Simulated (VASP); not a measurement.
# Molecules on rock-salt MgO(001)

Do small molecules bind whole or split on this face, and how strongly? Model: rock-salt MgO(001), 2 x 2, four layers.

Program: VASP 6.6.1. Level of theory: PBE with D3(BJ); plane waves and PAW (Mg, O), in the first sound run; inputs show where later runs differ. Results are calculated unless marked as measured.

Most raw output is cut from this account.

## 1. The structure

The cell holds 32 atoms: 16 Mg and 16 O. Its edges and angles: a = 5.996 Å, b = 5.996 Å, c = 20.360 Å, α = 90.0°, β = 90.0°, γ = 90.0°. It derives from MgO. Vacuum lies along c.

## 2. Relax the state, PBE

State “clean”: the free atoms relax, with the lowest layers held.

Level: PBE with D3(BJ); plane waves and PAW (Mg, O).

Contents of INCAR:

```
SYSTEM = MgO
PREC = Normal
ENCUT = 400
EDIFF = 1E-05
NELM = 120
ISMEAR = 0
SIGMA = 0.05
LREAL = Auto
ALGO = Fast
GGA = PE
IVDW = 12
NBANDS = 88
LASPH = .TRUE.
LORBIT = 11
LWAVE = .FALSE.
LCHARG = .FALSE.
NCORE = 4
IBRION = 2
NSW = 90
ISIF = 2
EDIFFG = -0.04
POTIM = 0.4
MAXMIX = 40
IDIPOL = 3
LDIPOL = .TRUE.
DIPOL = 0.5 0.5 0.5
ISYM = 0
```

Contents of POSCAR:

```
MgO
1.0
    5.9962655040      0.0000000000      0.0000000000
    0.0000000000      5.9962655040      0.0000000000
    0.0000000000      0.0000000000     20.3600000000
Mg O
16 16
Selective dynamics
Direct
    0.0000000000      0.0000000000      0.3438113950  F F F
    0.0000000000      0.0000000000      0.5520628680  T T T
    0.0000000000      0.5000000000      0.3438113950  F F F
    0.0000000000      0.5000000000      0.5520628680  T T T
    0.5000000000      0.0000000000      0.3438113950  F F F
    0.5000000000      0.0000000000      0.5520628680  T T T
    0.5000000000      0.5000000000      0.3438113950  F F F
    0.5000000000      0.5000000000      0.5520628680  T T T
[... 20 atom lines left out ...]
    0.5000000000      0.0000000000      0.4479371320  F F F
    0.5000000000      0.0000000000      0.6561886050  T T T
    0.5000000000      0.5000000000      0.4479371320  F F F
    0.5000000000      0.5000000000      0.6561886050  T T T
```

Contents of KPOINTS:

```
Automatic mesh
0
Monkhorst-Pack
2 2 1
0 0 0
```

PAW data sets: Mg and O (PBE family, release 64).

On the command line:

```bash
mpirun -np 4 vasp_std
```

Wall time 94 s (4 MPI ranks of AMD EPYC 7R43, shared host); peak memory 0.74 GiB; 6.2 min of CPU time.

This run gave:

* energy(sigma→0) of the program: -193.8711 eV
* ionic steps: 8

## 3. Potential of the state, PBE

State “clean”: a tighter run that also writes the potential.

Level: PBE with D3(BJ); plane waves and PAW (Mg, O).

Contents of INCAR:

```
SYSTEM = MgO
PREC = Normal
ENCUT = 400
EDIFF = 1E-06
NELM = 120
ISMEAR = 0
SIGMA = 0.05
LREAL = Auto
ALGO = Fast
GGA = PE
IVDW = 12
NBANDS = 88
LASPH = .TRUE.
LORBIT = 11
LWAVE = .FALSE.
LCHARG = .TRUE.
NCORE = 4
IDIPOL = 3
LDIPOL = .TRUE.
DIPOL = 0.5 0.5 0.499
LVHAR = .TRUE.
LVACPOTAV = .TRUE.
NEDOS = 1500
```

Contents of POSCAR:

```
MgO
1.0
    5.9962655040      0.0000000000      0.0000000000
    0.0000000000      5.9962655040      0.0000000000
    0.0000000000      0.0000000000     20.3600000000
Mg O
16 16
Selective dynamics
Direct
    0.0000000000      0.0000000000      0.3438113950  F F F
    0.9999991767      0.9999995778      0.5512385215  T T T
    0.0000000000      0.5000000000      0.3438113950  F F F
    0.9999989119      0.4999999805      0.5512386097  T T T
    0.5000000000      0.0000000000      0.3438113950  F F F
    0.5000009670      0.9999998077      0.5512385779  T T T
    0.5000000000      0.5000000000      0.3438113950  F F F
    0.5000008710      0.4999999239      0.5512390103  T T T
[... 20 atom lines left out ...]
    0.5000000000      0.0000000000      0.4479371320  F F F
    0.5000001646      0.0000007021      0.6559602944  T T T
    0.5000000000      0.5000000000      0.4479371320  F F F
    0.4999996579      0.5000006268      0.6559618765  T T T
```

KPOINTS is that of step 2.

On the command line:

```bash
mpirun -np 4 vasp_std
```

Run time: 27 s. Hardware: 4 MPI ranks; peak memory 0.66 GiB.

This run gave:

```
energy(sigma→0) of the program : -193.8711 eV
```

## 4. Relax the state, PBE

State “H2S, whole”: the free atoms relax, with the lowest layers held.

Level: PBE with D3(BJ); plane waves and PAW (Mg, O, S, H).

System, named by how it was started: H2S on rock-salt MgO(001), 2 x 2, four layers. The cell holds 35 atoms: 16 Mg, 16 O, 1 S and 2 H. Cell: a = 5.996 Å, b = 5.996 Å, c = 24.018 Å, α = 90.0°, β = 90.0°, γ = 90.0°. It derives from MgO. Vacuum lies along c.

Contents of INCAR:

```
SYSTEM = Mg16H2SO16
PREC = Normal
ENCUT = 400
EDIFF = 1E-05
NELM = 120
ISMEAR = 0
SIGMA = 0.05
LREAL = Auto
ALGO = Fast
GGA = PE
IVDW = 12
NBANDS = 92
LASPH = .TRUE.
LORBIT = 11
LWAVE = .FALSE.
LCHARG = .FALSE.
NCORE = 4
IBRION = 2
NSW = 90
ISIF = 2
EDIFFG = -0.04
POTIM = 0.4
MAXMIX = 40
IDIPOL = 3
LDIPOL = .TRUE.
DIPOL = 0.5 0.5 0.446
ISYM = 0
```

Contents of POSCAR:

```
Mg16H2SO16
1.0
    5.9962655040      0.0000000000      0.0000000000
    0.0000000000      5.9962655040      0.0000000000
    0.0000000000      0.0000000000     24.0182680390
Mg O S H
16 16 1 2
Selective dynamics
Direct
    0.0000000000      0.0000000000      0.2914448280  F F F
    0.0000000000      0.0000000000      0.4679771240  T T T
    0.0000000000      0.5000000000      0.2914448280  F F F
    0.0000000000      0.5000000000      0.4679771240  T T T
    0.5000000000      0.0000000000      0.2914448280  F F F
    0.5000000000      0.0000000000      0.4679771240  T T T
    0.5000000000      0.5000000000      0.2914448280  F F F
    0.5000000000      0.5000000000      0.4679771240  T T T
[... 23 atom lines left out ...]
    0.5000000000      0.5000000000      0.5562432720  T T T
    0.2500000000      0.2500000000      0.6686577060  T T T
    0.0925631990      0.0925631990      0.6769955100  T T T
    0.4033616300      0.2096416760      0.7085551720  T T T
```

KPOINTS is that of step 3.

Potentials, in the order of the species: Mg, O, S and H (PBE family, release 64).

On the command line:

```bash
mpirun -np 4 vasp_std
```

Elapsed: 10 min, on 4 MPI ranks; peak memory 0.94 GiB; 42 min of CPU time.

This run gave:

| Property | Result |
| --- | --- |
| energy(sigma→0) of the program | -205.4685 eV |
| ionic steps | 49 |

## 5. Potential of the state, PBE

State “H2S, whole”: a tighter run that also writes the potential.

Level: PBE with D3(BJ); plane waves and PAW (Mg, O, S, H).

Contents of INCAR:

```
SYSTEM = Mg16H2SO16
PREC = Normal
ENCUT = 400
EDIFF = 1E-06
NELM = 120
ISMEAR = 0
SIGMA = 0.05
LREAL = Auto
ALGO = Fast
GGA = PE
IVDW = 12
NBANDS = 92
LASPH = .TRUE.
LORBIT = 11
LWAVE = .FALSE.
LCHARG = .FALSE.
NCORE = 4
IDIPOL = 3
LDIPOL = .TRUE.
DIPOL = 0.5 0.5 0.445
LVHAR = .TRUE.
LVACPOTAV = .TRUE.
NEDOS = 1500
```

Contents of POSCAR:

```
Mg16H2SO16
1.0
    5.9962655040      0.0000000000      0.0000000000
    0.0000000000      5.9962655040      0.0000000000
    0.0000000000      0.0000000000     24.0182680390
Mg O S H
16 16 1 2
Selective dynamics
Direct
    0.0000000000      0.0000000000      0.2914448280  F F F
    0.0002975519      0.0006349795      0.4672802432  T T T
    0.0000000000      0.5000000000      0.2914448280  F F F
    0.0003446896      0.4998805237      0.4672408432  T T T
    0.5000000000      0.0000000000      0.2914448280  F F F
    0.4992567878      0.0005843726      0.4673227527  T T T
    0.5000000000      0.5000000000      0.2914448280  F F F
    0.4994259857      0.5003180518      0.4671360855  T T T
[... 23 atom lines left out ...]
    0.5013943985      0.5018985910      0.5556372906  T T T
    0.2132602512      0.2843954313      0.6747375439  T T T
    0.0970883133      0.0913676054      0.6747742902  T T T
    0.3967438197      0.1825186790      0.6953691835  T T T
```

KPOINTS is that of step 4.

On the command line:

```bash
mpirun -np 4 vasp_std
```

Run time: 46 s. Hardware: 4 MPI ranks; peak memory 0.77 GiB.

Read from the output:

| Property | Result |
| --- | --- |
| energy(sigma→0) of the program | -205.4685 eV |

## 6. Free molecule: H2S, PBE

Each gas relaxes alone in a box.

Level: PBE with D3(BJ); plane waves and PAW (S, H).

System, named by how it was started: H2S. The cell holds 3 atoms: 1 S and 2 H. Cell: a = 10.000 Å, b = 12.500 Å, c = 12.000 Å, α = 90.0°, β = 90.0°, γ = 90.0°. Vacuum lies along a, b and c.

Contents of INCAR:

```
SYSTEM = H2S
PREC = Normal
ENCUT = 400
EDIFF = 1E-05
NELM = 120
ISMEAR = 0
SIGMA = 0.01
LREAL = Auto
ALGO = Normal
GGA = PE
IVDW = 12
NBANDS = 10
LASPH = .TRUE.
LORBIT = 11
LWAVE = .FALSE.
LCHARG = .FALSE.
NCORE = 4
IBRION = 2
NSW = 60
ISIF = 2
EDIFFG = -0.03
POTIM = 0.4
MAXMIX = 40
ISYM = 0
```

Contents of POSCAR:

```
H2S
1.0
   10.0000000000      0.0000000000      0.0000000000
    0.0000000000     12.5000000000      0.0000000000
    0.0000000000      0.0000000000     12.0000000000
S H
1 2
Direct
    0.5000000000      0.5000000000      0.5383000000
    0.5000000000      0.5779440000      0.4617000000
    0.5000000000      0.4220560000      0.4617000000
```

Contents of KPOINTS:

```
Automatic mesh
0
Gamma
1 1 1
0 0 0
```

The projector-augmented-wave data sets are S and H (PBE family, release 64).

On the command line:

```bash
mpirun -np 4 vasp_gam
```

The job ended after 13 s (4 MPI ranks; peak memory 0.8 GiB).

Read from the output:

```
energy(sigma→0) of the program : -11.2254 eV
ionic steps                    : 5
```

## 7. Other level, r2SCAN+rVV10

The geometry is held, and the energy is taken at another level.

Level: r2SCAN with rVV10; plane waves and PAW (Mg, O, S, H).

System, named by how it was started: H2S on rock-salt MgO(001), 2 x 2, four layers. The cell holds 35 atoms: 16 Mg, 16 O, 1 S and 2 H. Its edges and angles: a = 5.996 Å, b = 5.996 Å, c = 24.018 Å, α = 90.0°, β = 90.0°, γ = 90.0°. It derives from MgO. Vacuum lies along c.

Contents of INCAR:

```
SYSTEM = Mg16H2SO16
PREC = Normal
ENCUT = 400
EDIFF = 1E-05
NELM = 120
ISMEAR = 0
SIGMA = 0.05
LREAL = Auto
ALGO = Normal
METAGGA = R2SCAN
LUSE_VDW = .TRUE.
IVDW_NL = 2
BPARAM = 11.95
CPARAM = 0.0093
LASPH = .TRUE.
NBANDS = 92
LORBIT = 11
LWAVE = .FALSE.
LCHARG = .FALSE.
NCORE = 4
IDIPOL = 3
LDIPOL = .TRUE.
DIPOL = 0.5 0.5 0.445
ISYM = 0
```

Contents of POSCAR:

```
Mg16H2SO16
1.0
    5.9962655040      0.0000000000      0.0000000000
    0.0000000000      5.9962655040      0.0000000000
    0.0000000000      0.0000000000     24.0182680390
Mg O S H
16 16 1 2
Selective dynamics
Direct
    0.0000000000      0.0000000000      0.2914448280  F F F
    0.0002975519      0.0006349795      0.4672802432  T T T
    0.0000000000      0.5000000000      0.2914448280  F F F
    0.0003446896      0.4998805237      0.4672408432  T T T
    0.5000000000      0.0000000000      0.2914448280  F F F
    0.4992567878      0.0005843726      0.4673227527  T T T
    0.5000000000      0.5000000000      0.2914448280  F F F
    0.4994259857      0.5003180518      0.4671360855  T T T
[... 23 atom lines left out ...]
    0.5013943985      0.5018985910      0.5556372906  T T T
    0.2132602512      0.2843954313      0.6747375439  T T T
    0.0970883133      0.0913676054      0.6747742902  T T T
    0.3967438197      0.1825186790      0.6953691835  T T T
```

Contents of KPOINTS:

```
Automatic mesh
0
Monkhorst-Pack
2 2 1
0 0 0
```

Potentials, in the order of the species: Mg, O, S and H (PBE family, release 64).

On the command line:

```bash
mpirun -np 4 vasp_std
```

Run time: 3.9 min. Hardware: 4 MPI ranks; peak memory 1.1 GiB; 16 min of CPU time.

Read from the output:

| Property | Result |
| --- | --- |
| energy(sigma→0) of the program | -263.7477 eV |

## 8. The energy by hand

For “H2S, whole”, from the relaxed energies at PBE+D3(BJ): [-205.469 − (-193.871) − (1) × (-11.225)] = -0.37 eV.

## 9. The whole series

The other members went through these steps as far as the tables show, with one cutoff; 30 runs are not shown, of which 1 ended short or failed. The session took 11 core hours (wall time by ranks) on a shared machine.

Adsorption energy against the free molecule; static energies, no zero-point or thermal terms; gaps and levels are left out, since the shifted mesh misses the zone centre.

```tsv
state	from state	gas taken up (+) or given off (-)	energy, PBE+D3(BJ) (eV)	energy, r2SCAN+rVV10 (eV)
clean				
H2O, whole	clean	+1 H2O	-0.65	-0.71
H2O, split	clean	+1 H2O	-0.67	-0.72
HF, whole	clean	+1 HF	-1.04	-1.16
HF, split	clean	+1 HF	-1.05	-1.17
HCl, whole	clean	+1 HCl	-1.10	-1.16
HCl, split	clean	+1 HCl	-1.11	-1.16
H2S, whole	clean	+1 H2S	-0.37	-0.34
H2S, split	clean	+1 H2S	-0.53	-0.50
```

A blank entry does not apply, was not run or did not finish.

```tsv
state	nearest pair between the added atoms and the rest	its distance (Å)
clean		
H2O, whole	H-O	1.81
H2O, split	H-O	1.67
HF, whole	H-O	1.09
HF, split	H-O	1.09
HCl, whole	H-O	1.05
HCl, split	H-O	1.05
H2S, whole	S-Mg	2.87
H2S, split	H-O	1.08
```

## 10. Summary of results

```
H2O, whole : binding -0.65 eV
H2O, split : binding -0.67 eV
HF, whole  : binding -1.04 eV
HF, split  : binding -1.05 eV
HCl, whole : binding -1.10 eV
HCl, split : binding -1.11 eV
H2S, whole : binding -0.37 eV
H2S, split : binding -0.53 eV
```

At PBE+D3(BJ), taking the lower tabled end of each molecule, HCl binds most strongly (-1.11 eV) and, of those with both ends, H2S least (-0.53 eV). The split start ends lower for H2S. For H2O, HF and HCl both starts end within 0.05 eV of each other. The names give the start; a molecule may split or join in the relaxation. HF and HCl started whole and ended with a hydrogen bound to the surface. H2O started split and ended with no hydrogen bound to the surface. r2SCAN+rVV10 on the same geometries moves the energies by -0.12 to 0.04 eV. Energies that differ by a few hundredths of an eV are ties at this force threshold. One start was relaxed for each state, in a small cell at high coverage; entropy of the gases, which favours steps that give off gas, is left out.

[Lines on the potential files, build, host, timing and source positions are cut from VASP's logs without a mark.]

[Logs are printed without paths, hosts, clocks, repeated set-up lines and the standing remarks that a program may print on its own settings, such as how far it seeks lower states.]

[Hosts, paths, dates, database ids (printed as entryN), source tags and the programs' standing remarks are cut or masked in the printed files.]

[In band tables of VASP the shares of atoms and orbitals are scaled to a sum of 1 inside the atoms' spheres.]
